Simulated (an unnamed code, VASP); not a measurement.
# SrO in two plane-wave programs

Wanted: the spread between two codes on one cell, functional and k mesh. The cell is taken from a series of runs on this material, whose earlier steps may have relaxed, scaled, displaced or heated it; both programs get it as it stands.

Program: the unnamed code. Level of theory: plane waves, with VASP 6.6.1 beside it; PBEsol. Results are calculated unless marked as measured.

## 1. Set-up

The cell holds 4 atoms: 2 O and 2 Sr. Cell: a = 3.535 Å, b = 3.535 Å, c = 28.960 Å, α = 90.0°, β = 90.0°, γ = 90.0°. Vacuum lies along c.

Coordinates:

```
O Sr
1.0
     2.49972    2.49972    0.00000
    -2.49972    2.49972    0.00000
     0.00000    0.00000   28.95997
O Sr
2 2
Direct
  0.50000 0.50000 0.22883
  0.00000 0.00000 0.30916
  0.00000 0.00000 0.22505
  0.50000 0.50000 0.31294
```

## 2. VASP: zone-centre phonons, PBEsol

Second derivatives magnify differences that forces hide, and they need a tight electronic threshold.

Lines of VASP's logs that name or quote its potential files are left out.

Contents of INCAR:

```
SYSTEM = SrO
PREC = Accurate
ENCUT = 600
EDIFF = 1E-08
NELM = 120
ISMEAR = 0
SIGMA = 0.01
LREAL = .FALSE.
ALGO = Normal
GGA = PS
NBANDS = 22
LORBIT = 11
LWAVE = .FALSE.
LCHARG = .FALSE.
ISIF = 2
IBRION = 8
LASPH = .TRUE.
GGA_COMPAT = .FALSE.
EFERMI = MIDGAP
NELMDL = -8
KPAR = 2
```

Contents of POSCAR:

```
SrO
1.0
    2.4997212407      2.4997212407      0.0000000000
   -2.4997212407      2.4997212407      0.0000000000
    0.0000000000      0.0000000000     28.9599713600
O Sr
2 2
Direct
    0.5000000000      0.5000000000      0.2288282872
    0.0000000000      0.0000000000      0.3091556702
    0.0000000000      0.0000000000      0.2250481790
    0.5000000000      0.5000000000      0.3129357785
```

Contents of KPOINTS:

```
Automatic mesh
0
Gamma
8 8 1
0 0 0
```

PAW data sets: O and Sr_sv (PBE family, release 64).

On the command line:

```
$ mpirun -np 2 vasp_std
```

Numbers of over 12 decimals in the logs are rounded to 6 here.

What it wrote:

```text
[banner, memory and clock lines left out]
running    2 mpi-ranks, on    1 nodes
 distrk:  each k-point on    1 cores,    2 groups
 distr:  one band on    1 cores,    1 groups

 POSCAR found type information on POSCAR O Sr
 POSCAR found :  2 types and       4 ions
|                                                                             |
|               ----> ADVICE to this user running VASP <----                  |
|                                                                             |
|     You enforced a specific xc type in the INCAR file but a different       |
|     [... a line on the potential file left out ...]
|     I HOPE YOU KNOW WHAT YOU ARE DOING!                                     |
|                                                                             |

 LDA part: xc-table for (Slater+PW92), standard interpolation
 POSCAR, INCAR and KPOINTS ok, starting setup
 FFT: planning ... GRIDC
 FFT: planning ... GRID_SOFT
 FFT: planning ... GRID
 WAVECAR not read
 entering main loop
       N       E                     dE             d eps       ncg     rms          rms(c)
DAV:   1     0.302360268410E+03    0.30236E+03   -0.14411E+04   788   0.122E+03
DAV:   2     0.183529335857E+02   -0.28401E+03   -0.26366E+03   928   0.282E+02
DAV:   3    -0.292760377967E+02   -0.47629E+02   -0.47113E+02  1066   0.107E+02
DAV:   4    -0.311414515996E+02   -0.18654E+01   -0.18601E+01   832   0.234E+01
DAV:   5    -0.312549777065E+02   -0.11353E+00   -0.11351E+00  1090   0.440E+00
DAV:   6    -0.312559522205E+02   -0.97451E-03   -0.97450E-03   850   0.570E-01
DAV:   7    -0.312559920157E+02   -0.39795E-04   -0.39795E-04  1010   0.793E-02
DAV:   8    -0.312559924257E+02   -0.41000E-06   -0.40989E-06   914   0.118E-02    0.278E+01
DAV:   9    -0.256975658205E+02    0.55584E+01   -0.25823E+01   750   0.282E+01    0.327E+01
DAV:  10    -0.257915945256E+02   -0.94029E-01   -0.20693E+00   930   0.722E+00    0.291E+01
DAV:  11    -0.256918613826E+02    0.99733E-01   -0.66004E+00   794   0.149E+01    0.137E+01
DAV:  12    -0.246181069974E+02    0.10738E+01   -0.18462E+00   810   0.848E+00    0.657E+00
DAV:  13    -0.246189516893E+02   -0.84469E-03   -0.16223E-01   824   0.195E+00    0.560E+00
DAV:  14    -0.245295804722E+02    0.89371E-01   -0.42449E-02  1046   0.124E+00    0.289E+00
[...]
DAV:  28    -0.244514404928E+02   -0.73014E-05   -0.33850E-07   858   0.291E-03    0.192E-03
DAV:  29    -0.244514419502E+02   -0.14574E-05   -0.47212E-08   832   0.109E-03    0.193E-03
DAV:  30    -0.244514425309E+02   -0.58066E-06   -0.34935E-08   600   0.106E-03    0.107E-03
DAV:  31    -0.244514426676E+02   -0.13677E-06   -0.70734E-09   508   0.523E-04    0.501E-04
DAV:  32    -0.244514427032E+02   -0.35552E-07   -0.18692E-09   552   0.332E-04    0.412E-04
DAV:  33    -0.244514427631E+02   -0.59867E-07   -0.49799E-09   474   0.394E-04    0.128E-04
DAV:  34    -0.244514427917E+02   -0.28685E-07   -0.12123E-09   494   0.265E-04    0.117E-04
DAV:  35    -0.244514427966E+02   -0.48285E-08    0.31690E-10   474   0.126E-04
   1 F= -.24451443E+02 E0= -.24451443E+02  d E =0.000000E+00
 Linear response reoptimize wavefunctions to high precision
DAV:   1    -0.244514427967E+02   -0.13824E-09    0.79032E-10   540   0.934E-05
DAV:   2    -0.244514427968E+02   -0.50932E-10    0.10018E-09   528   0.584E-05
DAV:   3    -0.244514427967E+02    0.70941E-10    0.10894E-09   492   0.511E-05
 Linear response DOF=           4
 Linear response progress:
  Degree of freedom:   1/  4
       N       E                     dE             d eps       ncg     rms          rms(c)
RMM:   1    -0.370096557939E+00   -0.37010E+00    0.20568E-01  1807   0.310E+00
RMM:   2    -0.359434252450E+00    0.10662E-01   -0.27048E-02  1571   0.558E-01    0.411E-01
RMM:   3    -0.360852980415E+00   -0.14187E-02   -0.50379E-03  1617   0.188E-01    0.242E-01
RMM:   4    -0.362374590759E+00   -0.15216E-02   -0.84740E-04  1595   0.140E-01    0.189E-02
RMM:   5    -0.362313653066E+00    0.60938E-04   -0.29443E-04  1912   0.407E-02    0.202E-02
RMM:   6    -0.362317499963E+00   -0.38469E-05   -0.23364E-05  2160   0.137E-02    0.192E-02
RMM:   7    -0.362244256449E+00    0.73244E-04   -0.93974E-06  1710   0.105E-02    0.105E-02
RMM:   8    -0.362274017905E+00   -0.29761E-04   -0.44133E-06  1861   0.681E-03    0.557E-03
RMM:   9    -0.362283595013E+00   -0.95771E-05   -0.87904E-06  1973   0.329E-03    0.174E-03
RMM:  10    -0.362288763543E+00   -0.51685E-05    0.72229E-08  2248   0.152E-03    0.574E-04
RMM:  11    -0.362287060435E+00    0.17031E-05    0.14234E-06  2236   0.550E-04    0.212E-04
RMM:  12    -0.362288228074E+00   -0.11676E-05    0.22897E-08  2252   0.250E-04    0.154E-04
RMM:  13    -0.362288282661E+00   -0.54587E-07    0.15433E-07  2369   0.106E-04    0.892E-05
RMM:  14    -0.362288441410E+00   -0.15875E-06   -0.62569E-08  2116   0.634E-05    0.327E-05
RMM:  15    -0.362288450705E+00   -0.92956E-08   -0.44570E-08  2376   0.296E-05    0.109E-05
 first order change of Fermi-energy   0.40394E-03
 force on displaced ion       1 direction 1 :  -3.659   0.000   0.005
 Linear response progress:
  Degree of freedom:   2/  4
       N       E                     dE             d eps       ncg     rms          rms(c)
RMM:   1    -0.392252110667E+00   -0.39225E+00    0.19143E-01  1274   0.304E+00
RMM:   2    -0.380026370251E+00    0.12226E-01   -0.20509E-02  1153   0.504E-01    0.433E-01
RMM:   3    -0.380686528375E+00   -0.66016E-03   -0.36022E-03  1241   0.192E-01    0.255E-01
RMM:   4    -0.381554648669E+00   -0.86812E-03   -0.19885E-03  1254   0.183E-01    0.487E-02
RMM:   5    -0.381365425007E+00    0.18922E-03   -0.25216E-04  1461   0.510E-02    0.335E-02
RMM:   6    -0.381287203027E+00    0.78222E-04   -0.25034E-05  1486   0.248E-02    0.162E-02
RMM:   7    -0.381192262778E+00    0.94940E-04    0.12504E-05  1518   0.141E-02    0.578E-03
RMM:   8    -0.381182418669E+00    0.98441E-05   -0.15194E-05  1582   0.751E-03    0.295E-03
RMM:   9    -0.381163929598E+00    0.18489E-04    0.14115E-05  1575   0.474E-03    0.146E-03
RMM:  10    -0.381160240820E+00    0.36888E-05    0.19620E-05  1614   0.257E-03    0.851E-04
RMM:  11    -0.381158018225E+00    0.22226E-05    0.36869E-06  1511   0.198E-03    0.414E-04
RMM:  12    -0.381157852276E+00    0.16595E-06    0.47521E-06  1697   0.957E-04    0.239E-04
RMM:  13    -0.381155955887E+00    0.18964E-05    0.31418E-06  1449   0.833E-04    0.181E-04
RMM:  14    -0.381155640077E+00    0.31581E-06    0.15078E-06  1603   0.443E-04    0.106E-04
RMM:  15    -0.381155774296E+00   -0.13422E-06    0.11658E-06  1589   0.270E-04    0.649E-05
RMM:  16    -0.381155925069E+00   -0.15077E-06    0.79666E-07  1509   0.266E-04    0.448E-05
RMM:  17    -0.381156026755E+00   -0.10169E-06    0.12182E-06  1639   0.124E-04    0.282E-05
RMM:  18    -0.381155882569E+00    0.14419E-06    0.14281E-07  1469   0.905E-05    0.154E-05
RMM:  19    -0.381155867428E+00    0.15141E-07    0.59860E-08  1510   0.632E-05    0.949E-06
RMM:  20    -0.381155848113E+00    0.19315E-07   -0.26624E-08  1401   0.689E-05    0.894E-06
RMM:  21    -0.381155857263E+00   -0.91493E-08    0.13830E-07  1389   0.434E-05    0.367E-06
RMM:  22    -0.381155864701E+00   -0.74382E-08    0.98092E-08  1421   0.265E-05    0.267E-06
 first order change of Fermi-energy   0.62534E+00
 force on displaced ion       1 direction 3 :   0.000  -0.000  -6.961
 Linear response progress:
  Degree of freedom:   3/  4
       N       E                     dE             d eps       ncg     rms          rms(c)
RMM:   1    -0.276948330470E+00   -0.27695E+00    0.48876E-01  1579   0.354E+00
RMM:   2    -0.276879326795E+00    0.69004E-04   -0.52287E-02  1872   0.890E-01    0.363E-01
RMM:   3    -0.277509831347E+00   -0.63050E-03   -0.37282E-03  1728   0.278E-01    0.243E-01
RMM:   4    -0.277471368486E+00    0.38463E-04   -0.84233E-04  1685   0.163E-01    0.404E-02
RMM:   5    -0.277701352719E+00   -0.22998E-03   -0.13265E-04  2043   0.516E-02    0.174E-02
RMM:   6    -0.277770491889E+00   -0.69139E-04   -0.28538E-05  2256   0.188E-02    0.603E-03
RMM:   7    -0.277730123906E+00    0.40368E-04   -0.25882E-06  2142   0.709E-03    0.240E-03
RMM:   8    -0.277733660248E+00   -0.35363E-05   -0.50824E-06  2269   0.345E-03    0.456E-04
RMM:   9    -0.277731720056E+00    0.19402E-05    0.18517E-07  2423   0.163E-03    0.463E-04
RMM:  10    -0.277730664174E+00    0.10559E-05    0.17148E-06  2351   0.814E-04    0.162E-04
RMM:  11    -0.277729809143E+00    0.85503E-06   -0.58300E-07  2427   0.536E-04    0.134E-04
RMM:  12    -0.277729369974E+00    0.43917E-06    0.37770E-07  2181   0.352E-04    0.953E-05
RMM:  13    -0.277728506588E+00    0.86339E-06   -0.14426E-07  2057   0.282E-04    0.849E-05
RMM:  14    -0.277729277007E+00   -0.77042E-06    0.84224E-08  2080   0.216E-04    0.114E-04
RMM:  15    -0.277729327628E+00   -0.50621E-07   -0.61464E-08  2319   0.152E-04    0.157E-04
RMM:  16    -0.277729202778E+00    0.12485E-06    0.30981E-09  2202   0.118E-04    0.145E-04
RMM:  17    -0.277729205728E+00   -0.29508E-08   -0.56379E-09  2180   0.928E-05    0.163E-04
 first order change of Fermi-energy   0.13055E-03
 force on displaced ion       3 direction 1 :  -4.382   0.000  -0.002
 Linear response progress:
  Degree of freedom:   4/  4
       N       E                     dE             d eps       ncg     rms          rms(c)
RMM:   1    -0.365620512557E+00   -0.36562E+00    0.47444E-01  1075   0.345E+00
RMM:   2    -0.367541108890E+00   -0.19206E-02   -0.63202E-02  1292   0.885E-01    0.414E-01
RMM:   3    -0.368125548612E+00   -0.58444E-03   -0.36013E-03  1280   0.274E-01    0.276E-01
RMM:   4    -0.368388732611E+00   -0.26318E-03   -0.97456E-04  1344   0.163E-01    0.584E-02
RMM:   5    -0.368496634192E+00   -0.10790E-03   -0.16192E-04  1455   0.666E-02    0.371E-02
RMM:   6    -0.368590648406E+00   -0.94014E-04   -0.33392E-05  1565   0.304E-02    0.159E-02
RMM:   7    -0.368619617756E+00   -0.28969E-04   -0.13125E-05  1542   0.131E-02    0.633E-03
RMM:   8    -0.368578728565E+00    0.40889E-04    0.13289E-06  1515   0.739E-03    0.570E-03
RMM:   9    -0.368568853400E+00    0.98752E-05   -0.19890E-05  1482   0.566E-03    0.123E-03
RMM:  10    -0.368568480942E+00    0.37246E-06    0.19268E-05  1632   0.292E-03    0.970E-04
RMM:  11    -0.368563375403E+00    0.51055E-05   -0.23716E-06  1413   0.253E-03    0.165E-03
RMM:  12    -0.368558209154E+00    0.51662E-05   -0.49403E-07  1567   0.167E-03    0.474E-04
RMM:  13    -0.368553055964E+00    0.51532E-05   -0.27500E-06  1433   0.129E-03    0.273E-04
RMM:  14    -0.368552538773E+00    0.51719E-06   -0.24298E-06  1604   0.702E-04    0.287E-04
RMM:  15    -0.368551553685E+00    0.98509E-06   -0.18985E-06  1615   0.400E-04    0.147E-04
RMM:  16    -0.368550706748E+00    0.84694E-06    0.99819E-07  1488   0.385E-04    0.120E-04
RMM:  17    -0.368550125734E+00    0.58101E-06    0.26093E-07  1504   0.237E-04    0.654E-05
RMM:  18    -0.368549946955E+00    0.17878E-06    0.41287E-07  1594   0.120E-04    0.327E-05
RMM:  19    -0.368549896605E+00    0.50350E-07    0.51922E-07  1543   0.754E-05    0.266E-05
RMM:  20    -0.368549901607E+00   -0.50028E-08    0.23264E-07  1431   0.790E-05    0.905E-06
RMM:  21    -0.368549909962E+00   -0.83541E-08    0.13950E-07  1532   0.445E-05    0.965E-06
RMM:  22    -0.368549884137E+00    0.25825E-07   -0.99761E-09  1320   0.511E-05    0.337E-06
RMM:  23    -0.368549879174E+00    0.49623E-08   -0.15892E-07  1375   0.302E-05    0.405E-06
RMM:  24    -0.368549872447E+00    0.67269E-08    0.58289E-08  1346   0.251E-05    0.511E-06
 first order change of Fermi-energy  -0.91609E+00
 force on displaced ion       3 direction 3 :   0.000   0.000  -9.517
 Linear response finished
```

Hardware: 2 MPI ranks of Intel Xeon Platinum 8375C at 2.90GHz (Ice Lake), shared host.

(Continued in part 2 of 3.)

[Lines on the potential files, build, host, timing and source positions are cut from VASP's logs without a mark.]

[Logs are printed without paths, hosts, clocks, repeated set-up lines and the standing remarks that a program may print on its own settings, such as how far it seeks lower states.]

[Hosts, paths, dates, database ids (printed as entryN), source tags and the programs' standing remarks are cut or masked in the printed files.]

[VASP runs that did not converge can be left out without a line of their own.]
